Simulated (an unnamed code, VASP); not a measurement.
## ReW (Re-W stack, (100) layers): VASP beside the unnamed code

Aim: how closely do two programs agree when they are given the same cell, functional and k mesh? The cell is taken from a series of runs on this material, whose earlier steps may have relaxed, scaled, displaced or heated it; both programs get it as it stands.

Method: plane waves, with VASP 6.6.1 beside it; LDA, in the unnamed code.

**1. The starting structure**

The cell holds 2 atoms: 1 Re and 1 W. Its edges and angles: a = 3.010 Å, b = 3.010 Å, c = 27.781 Å, α = 90.0°, β = 90.0°, γ = 90.0°. It derives from ReW. Vacuum lies along c.

As a file:

```cif
data_structure
_symmetry_space_group_name_H-M 'P 1'
_symmetry_Int_Tables_number 1
_cell_length_a 3.0101
_cell_length_b 3.0101
_cell_length_c 27.7814
_cell_angle_alpha 90.000
_cell_angle_beta 90.000
_cell_angle_gamma 90.000
_cell_volume 251.73
loop_
_atom_site_label
_atom_site_type_symbol
_atom_site_fract_x
_atom_site_fract_y
_atom_site_fract_z
_atom_site_occupancy
Re1 Re 0.00000 0.00000 0.21132 1
W2 W 0.50000 0.50000 0.25629 1
```

**2. The unnamed code: zone-centre phonons, LDA**

The unnamed code runs on its PAW soft_1 files.

Second derivatives magnify differences that forces hide, and they need a tight electronic threshold.

input.yaml

```yaml
crystal:
  lattice:
    - [3.0101462407, 0.0, 0.0]
    - [0.0, 3.0101462407, 0.0]
    - [0.0, 0.0, 27.7813519091]
  atoms:
    - { symbol: Re, position: [0.0, 0.0, 0.2113159232] }
    - { symbol: W, position: [0.5, 0.5, 0.2562883908] }
  periodic: [true, true, false]
kpoints:
  mp_grid: { grid: [16, 16, 1] }
hamiltonian:
  xc: lda
  pseudopotentials: { kind: paw, paw: { folder: soft_1 }, xc_functional: pbe }
scf:
  occupations: { method: fermi_dirac, width: 0.1 }
output:
  eigenvalues: true
phonons:
  method: dfpt
  qpoints:
    - [0, 0, 0]
    - [0.0, 0.0625, 0.0]
    - [0.0, 0.1875, 0.0]
    - [0.0, 0.3125, 0.0]
    - [0.0, 0.4375, 0.0]
```

Command:

```
$ dft run input.yaml --threads 4 --pin off --max-ram 12288MiB --backend cpu --events-out ev --progress --plain --runs-dir out
```

Numbers of over 12 decimals in the logs are rounded to 6 here.

The log of the run:

```text
Engine: dft, aarch64-unknown-linux-gnu
Pseudopotentials: kind: paw
Pseudopotential: Re, paw, valence charge 15, recommended cutoff 420 eV (normal), soft_1/Re.paw
Pseudopotential: W, paw, valence charge 14, recommended cutoff 420 eV (normal), soft_1/W.paw
Functional definition: SPW92
  exchange = slater_x
  correlation = pw_c
Crystal: 2 atoms, lattice volume = 251.726 Å³
Basis set: ecut = 420 eV, 4853 PW (Γ), exchange–correlation on 48×48×384 points (8 copies of the dense FFT grid, shifted against one another)
Bands: 19, of which v1, the nominal top of the filled ones, is band 15 counted from 1 (14 counted from 0)
Symmetry: 8 space group operations
k-points: 45 of 256
Non-local potential: Re, projectors of the file, l = 0: 3, l = 1: 2, l = 2: 2, l = 3: 1
Non-local potential: W, projectors of the file, l = 0: 3, l = 1: 2, l = 2: 2, l = 3: 1
PAW form: soft (Blöchl's): semilocal exchange-correlation on the pseudo side does not see the compensation charge
PAW frozen core: Re, regenerated for the run's functional, and the local potential with it (the file was generated under x = pbe(κ = 0.804, μ = 0.219515), c = pbe(β = 0.066725))
PAW frozen core: W, regenerated for the run's functional, and the local potential with it (the file was generated under x = pbe(κ = 0.804, μ = 0.219515), c = pbe(β = 0.066725))
PAW one-centre angular grid: Re, 590 points (default); XC on 64 Gauss nodes
PAW one-centre angular grid: W, 590 points (default); XC on 64 Gauss nodes
Initial density: superposition of atomic densities (neutral atoms: chi_scale 0, normalization atom)
Initial wavefunctions: pseudopotential atomic-orbital guess
Functional: x = slater, c = lda
SCF iter   1: F=—  HF=-20737.560368 eV  |F-HF|=—  |Δ(HF+E_count)|=         —  Δρ=3.16e-2  dr2=8.08e0  ethr=3.10e-3  ⟨swp⟩=13.8  Hψ=7748  notcnv=0
preconditioner: auto → LDOS  [metal: Δε(μ)=0.067 eV  Ē_g=5.767 eV  σ=0.100 eV  W_gap=0.16  n_scr=16 (ndim 8)  ℏωp=8.4 eV  f_vac=0.779  D(μ)=1.29/eV (n_scr^D=8)  β→1.0]
SCF iter   2: F=—  HF=-20739.049364 eV  |F-HF|=—  |Δ(HF+E_count)|=    1.49e0  Δρ=3.91e-2  dr2=2.94e1  ethr=3.10e-3  ⟨swp⟩=11.1  Hψ=10782  notcnv=0  recentre
automatic band count: the SCF goes on with 23 bands, as 19 were too few: they end inside the smearing window of the response
SCF iter   3: F=—  HF=-20735.408377 eV  |F-HF|=—  |Δ(HF+E_count)|=    3.64e0  Δρ=9.08e-3  dr2=7.64e-1  ethr=3.10e-3  ⟨swp⟩=6.4  Hψ=4011  notcnv=0  defer=28
SCF iter   4: F=—  HF=-20735.247641 eV  |F-HF|=—  |Δ(HF+E_count)|=   1.61e-1  Δρ=3.07e-3  dr2=3.79e-2  ethr=2.63e-3  ⟨swp⟩=4.0  Hψ=2314  notcnv=0  defer=48
SCF iter   5: F=—  HF=-20735.239932 eV  |F-HF|=—  |Δ(HF+E_count)|=   7.71e-3  Δρ=7.46e-4  dr2=2.63e-3  ethr=1.31e-4  ⟨swp⟩=3.8  Hψ=2341  notcnv=0  defer=48
SCF iter   6: F=—  HF=-20735.240210 eV  |F-HF|=—  |Δ(HF+E_count)|=   2.78e-4  Δρ=2.54e-4  dr2=3.14e-4  ethr=9.06e-6  ⟨swp⟩=3.4  Hψ=1924  notcnv=0  defer=48
SCF iter   7: F=—  HF=-20735.240172 eV  |F-HF|=—  |Δ(HF+E_count)|=   3.71e-5  Δρ=5.80e-5  dr2=3.48e-5  ethr=1.08e-6  ⟨swp⟩=3.5  Hψ=1983  notcnv=0  defer=49
SCF iter   8: F=—  HF=-20735.240166 eV  |F-HF|=—  |Δ(HF+E_count)|=   6.83e-6  Δρ=2.00e-5  dr2=3.21e-6  ethr=1.20e-7  ⟨swp⟩=3.4  Hψ=1816  notcnv=0  defer=49
SCF iter   9: F=—  HF=-20735.240297 eV  |F-HF|=—  |Δ(HF+E_count)|=   1.31e-4  Δρ=4.50e-6  dr2=2.70e-7  ethr=1.11e-8  ⟨swp⟩=3.6  Hψ=1955  notcnv=0  defer=49
SCF iter  10: F=—  HF=-20735.240297 eV  |F-HF|=—  |Δ(HF+E_count)|=   8.36e-8  Δρ=1.59e-6  dr2=2.11e-8  ethr=9.32e-10  ⟨swp⟩=3.8  Hψ=1983  notcnv=0  defer=49
SCF iter  11: F=—  HF=-20735.240297 eV  |F-HF|=—  |Δ(HF+E_count)|=   2.81e-8  Δρ=4.05e-7  dr2=1.13e-9  ethr=7.29e-11  ⟨swp⟩=3.6  Hψ=1922  notcnv=0  defer=49
SCF iter  12: F=—  HF=-20735.240297 eV  |F-HF|=—  |Δ(HF+E_count)|=   3.59e-9  Δρ=1.07e-7  dr2=3.89e-11  ethr=3.89e-12  ⟨swp⟩=4.0  Hψ=2077  notcnv=0  defer=49
SCF iter  13: F=-20735.240297 eV  HF=-20735.240297 eV  |F-HF|=4.00e-11  |Δ(HF+E_count)|=   1.44e-9  Δρ=4.33e-8  dr2=9.39e-12  ethr=1.00e-12  ⟨swp⟩=27.7  Hψ=10362  notcnv=0
SCF 1 converged in 13 iterations: F = -20735.240297 eV  dr2 = 9.39e-12
  greatest PAW one-centre occupation: 0.999 electrons in one spin orbital (limit 2), on the W atom at site 1 (counted from 0), in its partial waves of l = 0
NSCF: frozen V_eff on 45 k-points
NSCF: frozen V_eff on 81 k-points
DFPT response loops at q = (0, 0, 0) (fractional): preconditioner auto → none (partly filled bands, converged f_vac=0.784); β = 0.50; Broyden in place of MSR1
NSCF: frozen V_eff on 288 k-points
DFPT response loops at q = (0, 0.0625, 0) (fractional): mixed as the last ones told, above
NSCF: frozen V_eff on 288 k-points
DFPT response loops at q = (0, 0.1875, 0) (fractional): mixed as the last ones told, above
NSCF: frozen V_eff on 288 k-points
DFPT response loops at q = (0, 0.3125, 0) (fractional): mixed as the last ones told, above
NSCF: frozen V_eff on 288 k-points
DFPT response loops at q = (0, 0.4375, 0) (fractional): mixed as the last ones told, above
SCF converged after 13 iterations
Free energy (F): -20735.240297 eV
Harris-Foulkes:  -20735.240297 eV  (|F-HF|=4.00e-11)
Internal energy: -20735.181354 eV  (E = F + TS)
E sigma→0 (E₀):  -20735.210825 eV
Entropy (-TS):   -0.058944 eV (-29.472 meV/atom)
Fermi energy:    -4.649692 eV
--- Per-component energies (eV) ---
  E_band       = -952.441532
  E_kinetic    = 947.194432
  E_local      = -52384.354269  (includes V_loc(G=0)·N_el)
  E_nonlocal   = 71.120872
  E_hartree    = 25629.221286
  E_xc         = -617.007682
  E_vxc        = -518.123146  (∫ρ·V_xc dr)
  E_paw        = -16772.766917  (= ΣΔE_a)
  E_vpaw       = -326.722194  (= ΣTr[D̂ρ^β])
  E_aug_tail   = 0.000198  (compensation charges beyond the density's cutoff)
  E_ewald      = 22390.808308
  E_core_change = 0.602419  (= ΣΔE_core)
  E_smearing   = -0.058944  (= −TS)
  E_closure    = 0.000000  (closes the sum)
  Σ components = -20735.240297   (vs F -20735.240297, Δ=0.00e0)
--- Band table (eV; the first three rows and the last of 45) ---
  k-point 0: bands = [... 11 lower, -5.6256, -5.3699, -5.0708, -5.0708, -4.5883, -4.0531, -2.4442, -2.4442, ... 4 higher]
  k-point 1: bands = [... 11 lower, -5.7651, -5.5161, -5.1232, -4.8823, -4.6552, -4.1098, -2.2680, -2.2501, ... 4 higher]
  k-point 2: bands = [... 11 lower, -6.0904, -5.6576, -5.2854, -5.2091, -4.3224, -3.9908, -1.8923, -1.8319, ... 4 higher]
  k-point 44: bands = [... 11 lower, -7.2790, -4.6993, -4.6993, -2.9996, -2.3245, -1.7283, -0.6686, -0.6686, ... 4 higher]
  ° read free of the cell's end (the report's vacuum.weakly_bound_levels)
--- Phonons (Γ-DFPT): 4 representative perturbations + reference (Σ response iterations 21) ---
  ASR residual: 6.112e-4 → 0.000e0 eV/Å²; symmetrization residual: 1.074e-5 eV/Å²
  ASR residual per site (eV/Å²): 6.11e-4 3.82e-4
  Γ frequencies (cm⁻¹): 0.00 0.00 0.00 103.33 103.33 237.58
  non-analytic LO–TO correction: not included (Born effective charges unavailable; polar crystals: no LO–TO splitting at Γ)
--- Phonons (arbitrary-q DFPT): 5 explicit q-points ---
  q = [0, 0, 0] (of the zone-centre solve; hermiticity 1.12e-6, symmetrization 1.01e-12): -0.00 0.00 0.00 103.33 103.33 237.58
  q = [0, 0.0625, 0] (6 solved perturbations on 144 of 256 k-point pairs; hermiticity 9.50e-7, symmetrization 8.42e-10): -0.46 18.59 29.33 104.55 114.10 241.15
  q = [0, 0.1875, 0] (6 solved perturbations on 144 of 256 k-point pairs; hermiticity 1.17e-6, symmetrization 1.26e-9): 14.16 53.44 79.66 118.80 137.27 241.60
  q = [0, 0.3125, 0] (6 solved perturbations on 144 of 256 k-point pairs; hermiticity 3.10e-6, symmetrization 1.96e-9): 38.94 79.58 103.03 133.96 165.43 233.97
  q = [0, 0.4375, 0] (6 solved perturbations on 144 of 256 k-point pairs; hermiticity 1.32e-6, symmetrization 1.46e-9): 71.72 97.39 100.84 127.42 206.23 224.04
  sum rule: each row above includes the acoustic sum rule's correction from the zone centre's row sums; it moved no ω² by more than (0.94 cm⁻¹)²
```

Wall time 7 min (4 threads of Arm Neoverse V2, shared host); peak memory 1.8 GiB.

In the SCF lines HF is the Harris–Foulkes energy and dr2 the Hartree energy of the density residual, in eV; the loop may stop once dr2 is under the threshold and the program's other checks hold. Hψ counts applications of the Hamiltonian.

(Part 1 of 2 ends here.)

[Lines on the potential files, build, host, timing and source positions are cut from VASP's logs without a mark.]

[Logs are printed without paths, hosts, clocks, repeated set-up lines and the standing remarks that a program may print on its own settings, such as how far it seeks lower states.]

[Hosts, paths, dates, database ids (printed as entryN), source tags and the programs' standing remarks are cut or masked in the printed files.]

[VASP runs that did not converge can be left out without a line of their own.]
